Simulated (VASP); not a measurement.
# Ba2IrCl (R-3m) in VASP: molecular dynamics with PBE

Aim: the molecular dynamics of Ba2IrCl with PBE.

Program: VASP 6.6.1. These are calculated values, not measurements. Logs are shortened: lines on timing, memory, paths and dates and some standing lists are left out, and cuts for length are marked.

**1. The cell of the first run**

It takes space group R-3m (No. 166, trigonal). The conventional cell has a = 4.531 Å, b = 4.531 Å, c = 22.219 Å, α = 90.00°, β = 90.00°, γ = 120.00°. Within 4.1 Å of Ir (site symmetry -3m) lie 6 Ba at 3.14 Å. Within 4.3 Å of Cl (site symmetry -3m) lie 6 Ba at 3.27 Å. Ba (site symmetry 3m) has 3 Ir at 3.14 Å and 3 Cl at 3.27 Å within 4.1 Å.

**2. Molecular dynamics, PBE, collinear spin**

Contents of INCAR:

```
SYSTEM = Ba2IrCl
ALGO = Normal
EDIFF = 1E-5
ENCUT = 350
GGA = PE
GGA_COMPAT = .False.
IBRION = 0
ISIF = 2
ISMEAR = 0
ISPIN = 2
ISYM = 0
LANGEVIN_GAMMA = 10 10 10
LASPH = .True.
LCHARG = .False.
LMAXMIX = 4
LORBIT = 11
LREAL = .False.
LWAVE = .False.
MAGMOM = -2 0.5 4 -2
MAXMIX = 40
MDALGO = 3
NELM = 200
NELMIN = 4
NSW = 30
POTIM = 0.5
PREC = Normal
RANDOM_SEED = 386878 0 0
SIGMA = 0.1
TEBEG = 300.0
TEEND = 300.0
```

Contents of KPOINTS:

```
k-points
0
Gamma
  4 4 2
  0 0 0
```

Contents of POSCAR:

```
Ba2IrCl
1.0
    2.2654658600      3.9239019700      0.0000009700
   -2.2654658600      3.9239019700      0.0000009700
   -2.2654658600      1.3079654900      7.4064283200
Ir Cl Ba
1 1 2
Direct
    0.5000000000      0.0000000000      0.5000000000
    0.0000000000      0.0000000000      0.0000000000
    0.2450000000      0.5100000000      0.7350000000
    0.7550000000      0.4900000000      0.2650000000
```

Potentials or basis: VASP PAW PBE potentials, release 64 (Ir, Cl, Ba_sv).

Launch:

```console
> cat potpaw_PBE.64/Ir/POTCAR potpaw_PBE.64/Cl/POTCAR potpaw_PBE.64/Ba_sv/POTCAR > POTCAR
> mpirun -np 1 vasp_std > vasp.out
```

OUTCAR:

```text
SYSTEM = Ba2IrCl
   EDIFF = 1E-5
   ENCUT = 350
   GGA = PE
   IBRION = 0
   ISIF = 2
   ISMEAR = 0
   ISPIN = 2
   ISYM = 0
   LASPH = .True.
   LORBIT = 11
   LREAL = .False.
   NELM = 200
   NELMIN = 4
   NSW = 30
   POTIM = 0.5
   PREC = Normal
   TEBEG = 300.0

 ion  position               nearest neighbor table
   1  0.500  0.000  0.500-   3 3.14   4 3.14   3 3.14   3 3.14   4 3.14   4 3.14
   2  0.000  0.000  0.000-   3 3.27   4 3.27   3 3.27   4 3.27   4 3.27   3 3.27
   3  0.245  0.510  0.735-   1 3.14   1 3.14   1 3.14   2 3.27   2 3.27   2 3.27   4 4.35   4 4.35
                             4 4.35   4 4.72   4 4.72   4 4.72
   4  0.755  0.490  0.265-   1 3.14   1 3.14   1 3.14   2 3.27   2 3.27   2 3.27   3 4.35   3 4.35
                             3 4.35   3 4.72   3 4.72   3 4.72

IMPORTANT INFORMATION: All symmetrisations will be switched off!
NOSYMM: (Re-)initialisation of all symmetry stuff for point group C_1.

----------------------------------------------------------------------------------------

                                     Primitive cell

  volume of cell :     131.6784

  direct lattice vectors                    reciprocal lattice vectors
     2.265465860  3.923901970  0.000000970     0.220705158  0.127424171  0.045005982
    -2.265465860  3.923901970  0.000000970    -0.220705158  0.127424205 -0.090011870
    -2.265465860  1.307965490  7.406428320     0.000000000 -0.000000033  0.135017852

  length of vectors
     4.530931718  4.530931718  7.854825889     0.258791856  0.270277323  0.135017852

  position of ions in fractional coordinates (direct lattice)
     0.500000000  0.000000000  0.500000000
     0.000000000  0.000000000  0.000000000
     0.245000000  0.510000000  0.735000000
     0.755000000  0.490000000  0.265000000

  ion indices of the primitive-cell ions
   primitive index   ion index
                 1           1
                 2           2
                 3           3
                 4           4

----------------------------------------------------------------------------------------

 KPOINTS: k-points

Automatic generation of k-mesh.
 Grid dimensions read from file:
 generate k-points for:    4    4    2

 Generating k-lattice:

  Cartesian coordinates                     Fractional coordinates (reciprocal lattice)
     0.055176289  0.031856043  0.011251496     0.250000000 -0.000000000  0.000000000
    -0.055176289  0.031856051 -0.022502967     0.000000000  0.250000000  0.000000000
     0.000000000 -0.000000017  0.067508926     0.000000000  0.000000000  0.500000000

  Length of vectors
     0.064697964  0.067569331  0.067508926

  Shift w.r.t. Gamma in fractional coordinates (k-lattice)
     0.000000000  0.000000000  0.000000000

 -----------------------------------------------------------------------------
|                                                                             |
|           W    W    AA    RRRRR   N    N  II  N    N   GGGG   !!!           |
|           W    W   A  A   R    R  NN   N  II  NN   N  G    G  !!!           |
|           W    W  A    A  R    R  N N  N  II  N N  N  G       !!!           |
|           W WW W  AAAAAA  RRRRR   N  N N  II  N  N N  G  GGG   !            |
|           WW  WW  A    A  R   R   N   NN  II  N   NN  G    G                |
|           W    W  A    A  R    R  N    N  II  N    N   GGGG   !!!           |
|                                                                             |
|     Your reciprocal lattice and k-lattice belong to different lattice       |
|     classes:                                                                |
|                                                                             |
|        The reciprocal lattice is rhombohedral (trigonal),                   |
|        whereas your k-lattice is base-centered monoclinic.                  |
|                                                                             |
|     Results are often still useful ...                                      |
|                                                                             |
 -----------------------------------------------------------------------------

 WARNING: IBZKPT: internal override: KBLOWUP is changed to .FALSE.
      ... skipping the blow-up phase ...

 Subroutine IBZKPT returns following result:
 ===========================================

 Found     20 irreducible k-points:

 Following reciprocal coordinates:
            Coordinates               Weight
[... 30 lines left out ...]
   ISTART =      0    job   : 0-new  1-cont  2-samecut
   ICHARG =      2    charge: 1-file 2-atom 10-const
   ISPIN  =      2    spin polarized calculation?
   LNONCOLLINEAR =      F non collinear calculations
   LSORBIT =      F    spin-orbit coupling
   LASPH  =      T    aspherical Exc in radial PAW
   ENCUT  =  350.0 eV  25.72 Ry    5.07 a.u.   6.91  6.91 11.98*2*pi/ulx,y,z
   NELM   =    200;   NELMIN=  4; NELMDL= -5     # of ELM steps
   EDIFF  = 0.1E-04   stopping-criterion for ELM
   LREAL  =      F    real-space projection
   EDIFFG = 0.1E-03   stopping-criterion for IOM
   NSW    =     30    number of steps for IOM
   IBRION =      0    ionic relax: 0-MD 1-quasi-New 2-CG
   NFREE  =      0    steps in history (QN), initial steepest desc. (CG)
   ISIF   =      2    stress and relaxation
   ISYM   =      0    0-nonsym 1-usesym 2-fastsym
   POTIM  = 0.5000    time-step for ionic-motion
   TEBEG  =  300.0;   TEEND  = 300.0 temperature during run
   PSTRESS=    0.0 pullay stress
   NELECT =      36.0000    total number of electrons
   NUPDOWN=      -1.0000    fix difference up-down
   EMIN   =  10.00;   EMAX   =-10.00  energy-range for DOS
   EFERMI =   0.00;   METHOD = LEGACY
   ISMEAR =     0;   SIGMA  =   0.10  broadening in eV -4-tet -1-fermi 0-gaus
   EFERMI_NEDOS =   21; number of points for ismear=-14 and -15
   IALGO  =     38    algorithm
   IMIX   =      4    mixing-type and parameters
     AMIX     =   0.40;   BMIX     =  1.00
     AMIX_MAG =   1.60;   BMIX_MAG =  1.00
  volume/ion in A,a.u.               =      32.92       222.15
  Fermi-wavevector in a.u.,A,eV,Ry     =   1.062521  2.007873 15.360308  1.128951
  Thomas-Fermi vector in A             =   2.197974
   LORBIT       =     11    0 simple, 1 ext, 2 COOP (PROOUT), +10 PAW based schemes
   GGA     = PE    functional components
   LHFCALC =     F    Hartree Fock is set to
   AEXX    =    0.0000 exact exchange contribution
   IVDW    =     0    specifies the selected vdW correction
   LEPSILON=     F    determine dielectric tensor
   LRPA    =     F    only Hartree local field effects (RPA)
 molecular dynamics for ions
 spin polarized calculation
 Gauss-broadening in eV      SIGMA  =   0.10
  energy-cutoff  :      350.00
  volume of cell :      131.68
 maximum number of plane-waves:      1975
   NGX = 13   NGY = 13   NGZ = 23

--------------------------------------- Ionic step        1  -------------------------------------------

 number of electron      36.0000002 magnetization       0.0000406

 number of electron      36.0000002 magnetization      -0.0001694

 Free energy of the ion-electron system (eV)
  ---------------------------------------------------
  ext. energy  EPLUGINS =         0.00000000
  ---------------------------------------------------
  free energy    TOTEN  =       -18.18035933 eV

  energy without entropy =      -18.17773081  energy(sigma->0) =      -18.17904507

------------------------ aborting loop because EDIFF is reached ----------------------------------------

  FORCE on cell =-STRESS in cart. coord.  units (eV):
  Direction    XX          YY          ZZ          XY          YZ          ZX
  --------------------------------------------------------------------------------------
  -------------------------------------------------------------------------------------
  Total        0.8357662      0.8350346      0.6652605     -0.0005775     -0.0044439      0.0077029
  in kB       10.1690625     10.1601613      8.0944592     -0.0070265     -0.0540702      0.0937242
  external PRESSURE =       9.4745610 kB  Pullay stress =       0.0000000 kB
[... 121 lines left out ...]
  ENERGY OF THE ELECTRON-ION-THERMOSTAT SYSTEM (eV)
  ---------------------------------------------------
% ion-electron   TOTEN  =       -18.181129  see above
  kinetic energy EKIN   =         0.154267
  kin. lattice  EKIN_LAT=         0.000000  (temperature  298.36 K)
  nose potential ES     =         0.000000
  nose kinetic   EPS    =         0.000000
  ---------------------------------------------------
  total energy   ETOTAL =       -18.026862 eV

[... ionic steps 4 to 27 ...]

--------------------------------------- Ionic step       28  -------------------------------------------

 number of electron      35.9999998 magnetization       0.0000021

------------------------ aborting loop because EDIFF is reached ----------------------------------------
[... 93 lines left out ...]
 number of electron      35.9999998 magnetization       0.0000001

 number of electron      35.9999998 magnetization      -0.0000001

 Free energy of the ion-electron system (eV)
  ---------------------------------------------------
  ext. energy  EPLUGINS =         0.00000000
  ---------------------------------------------------
  free energy    TOTEN  =       -18.18495093 eV

  energy without entropy =      -18.18275922  energy(sigma->0) =      -18.18385508

 E-fermi :   3.0948     XC(G=0):  -8.8969

 val. band max:        2.9512206251   @ k =   0.5000  -0.0000   0.0000
 cond. band min:       3.1791945582   @ k =   0.0000   0.0000   0.5000
 fundamental gap:      0.2279739330
 Fermi energy:         3.0947707347

 spin component 1

 k-point     1 :       0.0000    0.0000    0.0000
  band No.  band energies     occupation
      1     -24.4451      1.00000
      2     -24.3826      1.00000
      3     -13.6331      1.00000
      4      -9.8283      1.00000
      5      -9.6105      1.00000
      6      -9.6091      1.00000
[... 489 lines left out ...]
     21       5.4796      0.00000
     22       5.9335      0.00000
 Fermi energy:         3.0947707347

 spin component 2

 k-point     1 :       0.0000    0.0000    0.0000
  band No.  band energies     occupation
      1     -24.4451      1.00000
      2     -24.3826      1.00000
      3     -13.6331      1.00000
      4      -9.8283      1.00000
      5      -9.6105      1.00000
      6      -9.6091      1.00000
[... 526 lines left out ...]
  ENERGY OF THE ELECTRON-ION-THERMOSTAT SYSTEM (eV)
  ---------------------------------------------------
% ion-electron   TOTEN  =       -18.184951  see above
  kinetic energy EKIN   =         0.126075
  kin. lattice  EKIN_LAT=         0.000000  (temperature  243.84 K)
  nose potential ES     =         0.000000
  nose kinetic   EPS    =         0.000000
  ---------------------------------------------------
  total energy   ETOTAL =       -18.058876 eV

 total charge

# of ion       s       p       d       tot
------------------------------------------
    1        0.820   0.036   7.395   8.252
    2        1.595   3.556   0.000   5.150
    3        2.020   5.566   0.417   8.003
    4        2.020   5.568   0.407   7.994
--------------------------------------------------
tot          6.455  14.725   8.219  29.399

 magnetization (x)

# of ion       s       p       d       tot
------------------------------------------
    1       -0.000  -0.000   0.000   0.000
    2        0.000   0.000   0.000   0.000
    3       -0.000  -0.000  -0.000  -0.000
    4        0.000   0.000   0.000   0.000
--------------------------------------------------
tot         -0.000   0.000   0.000   0.000
```

It took 13 min on 1 thread of Intel Xeon 8259CL, shared host; peak memory 0.29 GiB.

What came out:

```yaml
Valence_electrons_inside_the_program's_atomic_spheres: Ir 8.25; Cl 5.15; Ba 8.00, 7.99
```

Step by step:
| step | potential energy change (eV) | largest force (eV/Å) | pressure (GPa) | volume (Å³) | temperature (K) |
| --- | --- | --- | --- | --- | --- |
| 1 | 0.0000 | 0.7188 | 0.95 | 131.68 | 301 |
| 2 | -0.0004 | 0.7160 | 0.94 | 131.68 | 304 |
| 3 | -0.0008 | 0.7138 | 0.94 | 131.68 | 298 |
| 4 | -0.0011 | 0.7137 | 0.95 | 131.68 | 280 |
| 5 | -0.0013 | 0.7132 | 0.95 | 131.68 | 273 |
| 6 | -0.0015 | 0.7127 | 0.95 | 131.68 | 275 |
| 7 | -0.0016 | 0.7119 | 0.95 | 131.68 | 285 |
| 8 | -0.0017 | 0.7104 | 0.95 | 131.68 | 302 |
| 9 | -0.0019 | 0.7112 | 0.95 | 131.68 | 304 |
| 10 | -0.0020 | 0.7100 | 0.96 | 131.68 | 292 |
| 11 | -0.0021 | 0.7094 | 0.96 | 131.68 | 278 |
| 12 | -0.0023 | 0.7090 | 0.96 | 131.68 | 275 |
| 13 | -0.0025 | 0.7075 | 0.96 | 131.68 | 288 |
| 14 | -0.0026 | 0.7065 | 0.96 | 131.68 | 297 |
| 15 | -0.0027 | 0.7069 | 0.96 | 131.68 | 302 |
| 16 | -0.0027 | 0.7060 | 0.97 | 131.68 | 305 |
| 17 | -0.0028 | 0.7049 | 0.97 | 131.68 | 305 |
| 18 | -0.0029 | 0.7044 | 0.97 | 131.68 | 300 |
| 19 | -0.0031 | 0.7038 | 0.97 | 131.68 | 284 |
| 20 | -0.0035 | 0.7027 | 0.98 | 131.68 | 286 |
| 21 | -0.0037 | 0.7006 | 0.98 | 131.68 | 292 |
| 22 | -0.0039 | 0.6993 | 0.98 | 131.68 | 291 |
| 23 | -0.0041 | 0.6982 | 0.98 | 131.68 | 294 |
| 24 | -0.0041 | 0.6979 | 0.99 | 131.68 | 285 |
| 25 | -0.0042 | 0.6963 | 0.99 | 131.68 | 274 |
| 26 | -0.0043 | 0.6954 | 0.99 | 131.68 | 264 |
| 27 | -0.0043 | 0.6943 | 1.00 | 131.68 | 246 |
| 28 | -0.0044 | 0.6938 | 1.00 | 131.68 | 243 |
| 29 | -0.0045 | 0.6914 | 1.00 | 131.68 | 236 |
| 30 | -0.0046 | 0.6903 | 1.00 | 131.68 | 244 |

Caveat: the k points lie up to 0.42 Å⁻¹ apart; spin-orbit coupling is left out, which moves the levels of the heavy elements.
